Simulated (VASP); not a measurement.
These are PBE GGA, VASP's PBE PAW potentials (set 64) (plane waves; VASP) values and carry that method's errors.

A VASP calculation is set up with these files.

### INCAR
```
SYSTEM = InP
PREC = Accurate; ENCUT = 300; LREAL = .False.
LASPH = .True.
EDIFF = 1E-6; NELM = 100; ALGO = Normal
LMAXMIX = 4
ISMEAR = -1; SIGMA = 0.02
GGA = PE
ISIF = 2
LWAVE = .False.; LCHARG = .False.
```

### KPOINTS
```
Automatic mesh
0
Gamma
8 8 8
0 0 0
```

POSCAR:
```
InP
1.0
  0.0000000000   2.9519750000   2.9519750000
  2.9519750000   0.0000000000   2.9519750000
  2.9519750000   2.9519750000   0.0000000000
In P
1 1
Direct
 -0.0117790000  -0.0166330000   0.0038010000
  0.2617790000   0.2666330000   0.2461990000
```

POTCAR, in this order: In_d P (PBE.64 set). Program: vasp_std.

Q: What will the output report for the number of irreducible k-points (NKPTS), largest plane-wave count, number of space-group operations, FFT grid (NGX, NGY, NGZ)?

A: 
The number of irreducible k-points (NKPTS) is 260 and the largest plane-wave count is 620. The number of space-group operations comes out as 1. The FFT grid (NGX, NGY, NGZ) comes out as 24 × 24 × 24.

The structure comes from a computed database's InP entry; how it stands against other phases isn't given here. The cell was not relaxed at this level, atoms are displaced from their ideal sites.
